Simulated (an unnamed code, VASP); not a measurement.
# Cross-check of Te2Pd between VASP and the unnamed code

One calculation is typed for both programs; each brings its own data sets. How far apart do they land? The cell is taken from a series of runs on this material, whose earlier steps may have relaxed, scaled, displaced or heated it; both programs get it as it stands.

Method: plane waves, with VASP 6.6.1 beside it; PBEsol, in the unnamed code.

## (1) Set-up

The cell holds 3 atoms: 1 Pd and 2 Te. Cell: a = 3.964 Å, b = 3.994 Å, c = 30.424 Å, α = 90.0°, β = 90.0°, γ = 119.8°. Vacuum lies along c.

## (2) the unnamed code: zone-centre phonons, PBEsol

The unnamed code runs on its PAW soft_1 files.

Second derivatives magnify differences that forces hide, and they need a tight electronic threshold.

The input, input.yaml:

```yaml
crystal:
  lattice:
    - [3.964364127, 0.0, 0.0]
    - [-1.9821820635, 3.4675724443, 0.0]
    - [0.0, 0.0, 30.424]
  atoms:
    - { symbol: Pd, position: [0.0, 0.0, 0.328687878] }
    - { symbol: Te, position: [0.3322316539, 0.6644633078, 0.3732040179] }
    - { symbol: Te, position: [0.6677683461, 0.3355366922, 0.2841717381] }
  periodic: [true, true, false]
kpoints:
  mp_grid: { grid: [12, 12, 1] }
hamiltonian:
  xc: pbesol
  pseudopotentials: { kind: paw, paw: { folder: soft_1 }, xc_functional: pbe }
scf:
  occupations: { method: fixed }
output:
  eigenvalues: true
phonons:
  method: dfpt
```

The run is started by

```bash
> dft run input.yaml --threads 4 --pin off --max-ram 16384MiB --backend cpu --events-out ev --progress --plain --runs-dir out
```

Numbers of over 12 decimals in the logs are rounded to 6 here.

The log of the run:

```text
Warning: crystal.symmetry: narrowed to the stabiliser of the run's FFT grids — unitary ops 4 → 2. A phonons.method: dfpt run fills in the rows of the dynamical matrix that it does not solve by its symmetry operations, which is exact only for operations that map its FFT grids onto themselves: filled in by any other, the frequencies could depend on the order in which like atoms are typed, or, by more than the grids' own error, on where the crystal sits among the grids' points. Excluded: 2 operations. The run can therefore solve more perturbations, solve them on more k-points, or both, and cost more. [rest of the remark cut]
Engine: dft, x86_64-unknown-linux-gnu
Pseudopotentials: kind: paw
Pseudopotential: Pd, paw, valence charge 18, recommended cutoff 420 eV (normal), soft_1/Pd.paw
Pseudopotential: Te, paw, valence charge 16, recommended cutoff 420 eV (normal), soft_1/Te.paw
Functional definition: PBEsol
  exchange = pbesol_x
  correlation = pbesol_c
Crystal: 3 atoms, lattice volume = 418.230 Å³
Basis set: ecut = 420 eV, 8269 PW (Γ), exchange–correlation on 54×54×432 points (8 copies of the dense FFT grid, shifted against one another)
Bands: 30, of which v1, the nominal top of the filled ones, is band 25 counted from 1 (24 counted from 0)
Symmetry: 4 space group operations
k-points: 43 of 144 (irreducible under 2 space group operations, time reversal used)
Non-local potential: Pd, projectors of the file, l = 0: 2, l = 1: 2, l = 2: 2, l = 3: 1
Non-local potential: Te, projectors of the file, l = 0: 2, l = 1: 2, l = 2: 2, l = 3: 1
PAW form: soft (Blöchl's): semilocal exchange-correlation on the pseudo side does not see the compensation charge
PAW frozen core: Pd, regenerated for the run's functional, and the local potential with it (the file was generated under x = pbe(κ = 0.804, μ = 0.219515), c = pbe(β = 0.066725))
PAW frozen core: Te, regenerated for the run's functional, and the local potential with it (the file was generated under x = pbe(κ = 0.804, μ = 0.219515), c = pbe(β = 0.066725))
PAW one-centre angular grid: Pd, 590 points (default); XC on 64 Gauss nodes
PAW one-centre angular grid: Te, 590 points (default); XC on 64 Gauss nodes
Initial density: superposition of atomic densities (neutral atoms: chi_scale 0, normalization atom)
Initial wavefunctions: pseudopotential atomic-orbital guess
Functional: x = pbesol(κ = 0.804, μ = 0.123457), c = pbesol(β = 0.046)
SCF iter   1: F=—  HF=-20714.161959 eV  |F-HF|=—  |Δ(HF+E_count)|=         —  Δρ=6.42e-2  dr2=2.60e1  ethr=3.10e-3  ⟨swp⟩=6.8  Hψ=6185  notcnv=0  defer=129
preconditioner: auto → Resta (q_TF=auto, 1.915 Å⁻¹)  ε∞=2.1  [insulator: Δε(μ)=1.176 eV  Ē_g=7.996 eV  n_scr=48 (ndim 8)  ℏωp=8.5 eV  f_vac=0.775  ε∞_Penn≈2.1  vacuum switching on, ρ_ref=4.6e-3 e/Å³]
SCF iter   2: F=—  HF=-20716.497226 eV  |F-HF|=—  |Δ(HF+E_count)|=    2.34e0  Δρ=6.60e-2  dr2=2.76e1  ethr=3.10e-3  ⟨swp⟩=5.7  Hψ=5075  notcnv=0  defer=129
SCF iter   3: F=—  HF=-20710.700397 eV  |F-HF|=—  |Δ(HF+E_count)|=    5.80e0  Δρ=1.20e-2  dr2=9.49e-1  ethr=3.10e-3  ⟨swp⟩=4.1  Hψ=3788  notcnv=0  defer=129
SCF iter   4: F=—  HF=-20710.614081 eV  |F-HF|=—  |Δ(HF+E_count)|=   8.63e-2  Δρ=9.29e-3  dr2=5.49e-1  ethr=1.90e-3  ⟨swp⟩=3.9  Hψ=2705  notcnv=0  defer=129
SCF iter   5: F=—  HF=-20710.550722 eV  |F-HF|=—  |Δ(HF+E_count)|=   6.34e-2  Δρ=3.48e-3  dr2=8.06e-2  ethr=1.10e-3  ⟨swp⟩=2.0  Hψ=2043  notcnv=0  defer=127
SCF iter   6: F=—  HF=-20710.537853 eV  |F-HF|=—  |Δ(HF+E_count)|=   1.29e-2  Δρ=1.65e-3  dr2=1.97e-2  ethr=1.61e-4  ⟨swp⟩=2.1  Hψ=1823  notcnv=0  defer=129
SCF iter   7: F=—  HF=-20710.535188 eV  |F-HF|=—  |Δ(HF+E_count)|=   2.67e-3  Δρ=3.96e-4  dr2=1.33e-3  ethr=3.95e-5  ⟨swp⟩=2.8  Hψ=1832  notcnv=0  defer=129
SCF iter   8: F=—  HF=-20710.534850 eV  |F-HF|=—  |Δ(HF+E_count)|=   3.37e-4  Δρ=1.98e-4  dr2=2.70e-4  ethr=2.67e-6  ⟨swp⟩=2.7  Hψ=2060  notcnv=0  defer=129
SCF iter   9: F=—  HF=-20710.534809 eV  |F-HF|=—  |Δ(HF+E_count)|=   4.16e-5  Δρ=3.31e-5  dr2=5.76e-6  ethr=5.40e-7  ⟨swp⟩=2.7  Hψ=2023  notcnv=0  defer=129
SCF iter  10: F=—  HF=-20710.534807 eV  |F-HF|=—  |Δ(HF+E_count)|=   1.95e-6  Δρ=9.32e-6  dr2=4.17e-7  ethr=1.15e-8  ⟨swp⟩=3.2  Hψ=2798  notcnv=0  defer=129
SCF iter  11: F=—  HF=-20710.534887 eV  |F-HF|=—  |Δ(HF+E_count)|=   7.96e-5  Δρ=1.84e-6  dr2=2.93e-8  ethr=8.34e-10  ⟨swp⟩=4.0  Hψ=3225  notcnv=0  defer=129
SCF iter  12: F=—  HF=-20710.534887 eV  |F-HF|=—  |Δ(HF+E_count)|=   1.10e-9  Δρ=9.07e-7  dr2=4.37e-9  ethr=5.86e-11  ⟨swp⟩=3.9  Hψ=2813  notcnv=0  defer=129
SCF iter  13: F=—  HF=-20710.534887 eV  |F-HF|=—  |Δ(HF+E_count)|=  2.58e-10  Δρ=2.45e-7  dr2=2.89e-10  ethr=8.75e-12  ⟨swp⟩=2.7  Hψ=1911  notcnv=0  defer=129
SCF iter  14: F=-20710.534887 eV  HF=-20710.534887 eV  |F-HF|=0.00e0  |Δ(HF+E_count)|=  4.00e-11  Δρ=7.69e-8  dr2=1.95e-11  ethr=1.00e-12  ⟨swp⟩=32.3  Hψ=14879  notcnv=0
SCF 1 converged in 14 iterations: F = -20710.534887 eV  dr2 = 1.95e-11
  greatest PAW one-centre occupation: 0.999 electrons in one spin orbital (limit 2), on the Pd atom at site 0 (counted from 0), in its partial waves of l = 0
DFPT response loops at Γ: preconditioner auto → none (the input reference at scf.mixing.eps_inf says where Resta's filter doesn't serve); β = 0.50; Broyden in place of MSR1
SCF converged after 14 iterations
Free energy (F): -20710.534887 eV
Harris-Foulkes:  -20710.534887 eV  (|F-HF|=0.00e0)
Internal energy: -20710.534887 eV  (E = F + TS)
E sigma→0 (E₀):  -20710.534887 eV
Fermi energy:    -4.595155 eV
--- Per-component energies (eV) ---
  E_band       = -1554.665822
  E_kinetic    = 793.026865
  E_local      = -108210.781052  (includes V_loc(G=0)·N_el)
  E_nonlocal   = 507.213180
  E_hartree    = 53475.597139
  E_xc         = -381.061975
  E_vxc        = -378.941366  (∫ρ·V_xc dr)
  E_paw        = -12930.774298  (= ΣΔE_a)
  E_vpaw       = -1216.378066  (= ΣTr[D̂ρ^β])
  E_aug_tail   = 0.000385  (compensation charges beyond the density's cutoff)
  E_ewald      = 46035.192723
  E_core_change = 1.052148  (= ΣΔE_core)
  E_smearing   = -0.000000  (= −TS)
  E_closure    = -0.000000  (closes the sum)
  Σ components = -20710.534887   (vs F -20710.534887, Δ=0.00e0)
--- Band table (eV; the first three rows and the last of 43) ---
  k-point 0: bands = [... 21 lower, -6.6482, -5.3448, -4.6785, -4.5952, -2.8856, -2.8764, -0.6804 (-0.6814°), -0.6617, ... 1 higher]
  k-point 1: bands = [... 21 lower, -6.7256, -5.2618, -5.0011, -4.7046, -3.3363, -2.9405, -0.5304 (-0.5319°), -0.4196, ... 1 higher]
  k-point 2: bands = [... 21 lower, -6.9825, -5.7392, -5.0356, -4.9357, -4.1467, -3.0370, -0.2387 (-0.2404°), -0.1269, ... 1 higher]
  k-point 42: bands = [... 21 lower, -7.8523, -7.2178, -6.8980, -5.8795, -4.3326, -3.5367, 0.5303 (0.5303°), 0.7234, ... 1 higher]
  ° read free of the cell's end (the report's vacuum.weakly_bound_levels)
--- Phonons (Γ-DFPT): 9 representative perturbations + reference, on 43 of 144 k-points (Σ response iterations 38) ---
  ASR residual: 2.440e-4 → 0.000e0 eV/Å²; symmetrization residual: 6.628e-5 eV/Å²
  The last average, over the group as it would stand without the narrowing to the FFT grids, took up to 8.180e-6 eV/Å² of the zone centre's force constants
  ASR residual per site (eV/Å²): 2.44e-4 6.70e-5 7.06e-5
  Γ frequencies (cm⁻¹): 0.00 0.00 0.00 121.13 121.97 141.09 197.77 199.07 203.44
  non-analytic LO–TO correction: not included (Born effective charges unavailable; polar crystals: no LO–TO splitting at Γ)
```

Run time: 58 s. Hardware: 4 threads of AMD EPYC 9R45 (Zen 5), shared host; peak memory 2 GiB.

In the SCF lines HF is the Harris–Foulkes energy and dr2 the Hartree energy of the density residual, in eV; the loop may stop once dr2 is under the threshold and the program's other checks hold. Hψ counts applications of the Hamiltonian.

[end of part 1 of 2]

[Lines on the potential files, build, host, timing and source positions are cut from VASP's logs without a mark.]

[Logs are printed without paths, hosts, clocks, repeated set-up lines and the standing remarks that a program may print on its own settings, such as how far it seeks lower states.]

[Hosts, paths, dates, database ids (printed as entryN), source tags and the programs' standing remarks are cut or masked in the printed files.]

[VASP runs that did not converge can be left out without a line of their own.]
